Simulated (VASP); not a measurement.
Computed with PBE GGA, VASP's PBE PAW potentials (set 64) (plane waves; VASP).

A VASP calculation is set up with these files.

**INCAR**
```
SYSTEM = Zn
PREC = Accurate
ENCUT = 480
EDIFF = 1E-7
NELM = 100
ALGO = Normal
LREAL = .FALSE.
LASPH = .TRUE.
ISMEAR = 1
SIGMA = 0.1
GGA = PE
LMAXMIX = 4
LWAVE = .FALSE.
LCHARG = .FALSE.
ISIF = 2
```

POSCAR:
```
Zn
1
    1.3356537050    -2.3134205098    -0.0173506538
    1.3356537050     2.3134205098     0.0173506538
    0.0000000000     0.0364000471     4.8533396089
Zn
2
Direct
  0.3333330000   0.6666670000   0.2500000000
  0.6666670000   0.3333330000   0.7500000000
```

### KPOINTS
```
Automatic mesh
0
Gamma
14 14 8
0 0 0
```

POTCAR, in this order: Zn (PBE.64 set). Program: vasp_std.

Output

File OUTCAR:
```
 ion  position               nearest neighbor table
   1  0.333  0.667  0.250-   2 2.86   2 2.87   2 2.87   2 2.89   2 2.89   2 2.89
   2  0.667  0.333  0.750-   1 2.86   1 2.87   1 2.87   1 2.89   1 2.89   1 2.89
  LATTYP: Found a base centered monoclinic cell.
 ALAT       =     4.6269711477
 B/A-ratio  =     0.5773339242
 C/A-ratio  =     1.0489531817
 COS(beta)  =    -0.0149991563
 Subroutine PRICEL returns:
 Original cell was already a primitive cell.
 Subroutine GETGRP returns: Found  4 space group operations
The static configuration has the point symmetry C_2h.
The dynamic configuration has the point symmetry C_2h.
 Subroutine INISYM returns: Found  4 space group operations
 Subroutine IBZKPT returns following result:
 Found    429 irreducible k-points:

 Following reciprocal coordinates:
            Coordinates               Weight
  0.000000  0.000000  0.000000      1.000000
  0.071429  0.000000 -0.000000      4.000000
  0.142857  0.000000 -0.000000      4.000000
  0.214286  0.000000  0.000000      4.000000
  0.285714 -0.000000  0.000000      4.000000
  0.357143  0.000000  0.000000      4.000000
...
```

File OSZICAR:
```
       N       E                     dE             d eps       ncg     rms          rms(c)
DAV:   1     0.924279682556E+02    0.92428E+02   -0.12345E+04 14048   0.226E+03
DAV:   2     0.132376139245E+00   -0.92296E+02   -0.91058E+02 13888   0.294E+02
DAV:   3    -0.241796346267E+01   -0.25503E+01   -0.25469E+01 17152   0.604E+01
DAV:   4    -0.242494807550E+01   -0.69846E-02   -0.69843E-02 16016   0.320E+00
DAV:   5    -0.242495860877E+01   -0.10533E-04   -0.10533E-04 16928   0.102E-01    0.411E+00
DAV:   6    -0.222389672326E+01    0.20106E+00   -0.99262E-01 14088   0.222E+01    0.308E+00
DAV:   7    -0.221474284103E+01    0.91539E-02   -0.29987E-02 17336   0.323E+00    0.158E+00
DAV:   8    -0.221024477471E+01    0.44981E-02   -0.17769E-03 18464   0.720E-01    0.464E-02
DAV:   9    -0.221024963935E+01   -0.48646E-05   -0.25567E-04 19256   0.244E-01    0.337E-02
DAV:  10    -0.221025228037E+01   -0.26410E-05   -0.25255E-05 15016   0.701E-02    0.290E-03
DAV:  11    -0.221025205052E+01    0.22985E-06   -0.14275E-07 14616   0.489E-03    0.176E-03
DAV:  12    -0.221025169652E+01    0.35400E-06   -0.30630E-08  8304   0.358E-03    0.112E-04
DAV:  13    -0.221025169474E+01    0.17776E-08   -0.85560E-09  7864   0.951E-04
   1 F= -.22102517E+01 E0= -.22100771E+01  d E =-.523651E-03
```

OUTCAR:
```
------------------------ aborting loop because EDIFF is reached ----------------------------------------
  FORCE on cell =-STRESS in cart. coord.  units (eV):
  Direction    XX          YY          ZZ          XY          YZ          ZX
  --------------------------------------------------------------------------------------
  Total        0.1399550      0.1592790      0.0232346      0.0000000     -0.1347911      0.0000000
  in kB        7.4766029      8.5089212      1.2412270      0.0000000     -7.2007369      0.0000000
  external PRESSURE =       5.7422504 kB  Pullay stress =       0.0000000 kB
  volume of cell :       29.99
      direct lattice vectors                 reciprocal lattice vectors
     1.335653705 -2.313420510 -0.017350654     0.374348529 -0.216142342  0.001621068
     1.335653705  2.313420510  0.017350654     0.374348529  0.216142342 -0.001621068
     0.000000000  0.036400047  4.853339609     0.000000000 -0.001545415  0.206055280
 POSITION                                       TOTAL-FORCE (eV/Angst)
 -----------------------------------------------------------------------------------
      1.33565      0.78024      1.21912         0.000000      0.000941      0.000009
      1.33565     -0.74384      3.63422         0.000000     -0.000941     -0.000009
 -----------------------------------------------------------------------------------
    total drift:                                0.000000     -0.000000      0.000000
  FREE ENERGIE OF THE ION-ELECTRON SYSTEM (eV)
  ---------------------------------------------------
  free  energy   TOTEN  =        -2.2102516947 eV

  energy  without entropy=       -2.2097280433  energy(sigma->0) =       -2.21007714
```
(Selected blocks of OUTCAR.)

The compound is Zn in the hcp structure. This cell was strained or had an atom moved on purpose.
